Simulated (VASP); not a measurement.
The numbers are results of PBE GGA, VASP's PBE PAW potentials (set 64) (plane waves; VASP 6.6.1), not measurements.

The input files of a VASP run:

INCAR:
```
SYSTEM  =  CsI
ENCUT  =  480   ! plane-wave cut-off (eV)
ISIF  =  2
ISMEAR  =  0   ! Gaussian
PREC  =  Accurate
IBRION  =  2
LMAXMIX  =  4   ! l cut-off of mixed one-centre charges
EDIFFG  =  -0.01   ! ionic stop
NSW  =  30   ! most ionic steps
ALGO  =  Normal   ! blocked Davidson
LREAL  =  .FALSE.   ! projection in real space or not
LWAVE  =  .FALSE.
EDIFF  =  1E-7
NELM  =  100
GGA  =  PE
LCHARG  =  .FALSE.
LASPH  =  .TRUE.
SIGMA  =  0.05   ! width (eV)
```

KPOINTS:
```
Automatic mesh
0
Gamma
6 6 6
0 0 0
```

File POSCAR:
```
CsI
1
    4.6687845996     0.0000000000     0.0000000000
    0.0000000000     4.6687845996     0.0000000000
    0.0000000000     0.0000000000     4.8555359836
Cs I
1 1
Direct
  0.0000000000   0.0000000000   0.0000000000
  0.5000000000   0.5000000000   0.5000000000
```

POTCAR, in this order: Cs_sv I (PBE.64 set). Program: vasp_std.

Output

OSZICAR:
```
       N       E                     dE             d eps       ncg     rms          rms(c)
DAV:   1     0.895931852746E+02    0.89593E+02   -0.58185E+03   960   0.102E+03
DAV:   2     0.188093918424E+01   -0.87712E+02   -0.82669E+02  1432   0.161E+02
DAV:   3    -0.549231573175E+01   -0.73733E+01   -0.73546E+01  1216   0.532E+01
DAV:   4    -0.559863404797E+01   -0.10632E+00   -0.10630E+00  1144   0.800E+00
DAV:   5    -0.559987279571E+01   -0.12387E-02   -0.12385E-02  1244   0.899E-01    0.155E+00
DAV:   6    -0.545969376567E+01    0.14018E+00   -0.18618E-01  1064   0.194E+00    0.117E+00
DAV:   7    -0.542871602818E+01    0.30978E-01   -0.15688E-01  1144   0.184E+00    0.620E-01
DAV:   8    -0.543261798614E+01   -0.39020E-02   -0.11705E-02  1088   0.693E-01    0.710E-02
DAV:   9    -0.543306947005E+01   -0.45148E-03   -0.15836E-03  1152   0.235E-01    0.802E-02
DAV:  10    -0.543314841329E+01   -0.78943E-04   -0.13635E-04  1108   0.870E-02    0.157E-02
DAV:  11    -0.543314496042E+01    0.34529E-05   -0.37379E-05  1192   0.282E-02    0.583E-03
DAV:  12    -0.543314613460E+01   -0.11742E-05   -0.48740E-06  1144   0.152E-02    0.121E-03
DAV:  13    -0.543314618902E+01   -0.54425E-07   -0.74540E-08   888   0.229E-03
   1 F= -.54331462E+01 E0= -.54331462E+01  d E =-.543315E+01
```

File OUTCAR:
```
------------------------ aborting loop because EDIFF is reached ----------------------------------------
  FORCE on cell =-STRESS in cart. coord.  units (eV):
  Direction    XX          YY          ZZ          XY          YZ          ZX
  --------------------------------------------------------------------------------------
  Total       -0.0864766     -0.0864766     -0.5101065      0.0000000      0.0000000      0.0000000
  in kB       -1.3090739     -1.3090739     -7.7219427      0.0000000      0.0000000      0.0000000
  external PRESSURE =      -3.4466969 kB  Pullay stress =       0.0000000 kB
  volume of cell :      105.84
      direct lattice vectors                 reciprocal lattice vectors
     4.668784600  0.000000000  0.000000000     0.214188506  0.000000000  0.000000000
     0.000000000  4.668784600  0.000000000     0.000000000  0.214188506  0.000000000
     0.000000000  0.000000000  4.855535984     0.000000000  0.000000000  0.205950487
 POSITION                                       TOTAL-FORCE (eV/Angst)
 -----------------------------------------------------------------------------------
      0.00000      0.00000      0.00000         0.000000      0.000000      0.000000
      2.33439      2.33439      2.42777         0.000000      0.000000      0.000000
 -----------------------------------------------------------------------------------
    total drift:                               -0.000000      0.000000      0.000000
  FREE ENERGIE OF THE ION-ELECTRON SYSTEM (eV)
  ---------------------------------------------------
  free  energy   TOTEN  =        -5.4331461890 eV

  energy  without entropy=       -5.4331461890  energy(sigma->0) =       -5.43314619

 reached required accuracy - stopping structural energy minimisation
```
(Selected blocks of OUTCAR.)

The compound is CsI in the CsCl type structure. This cell was strained or had an atom moved on purpose.
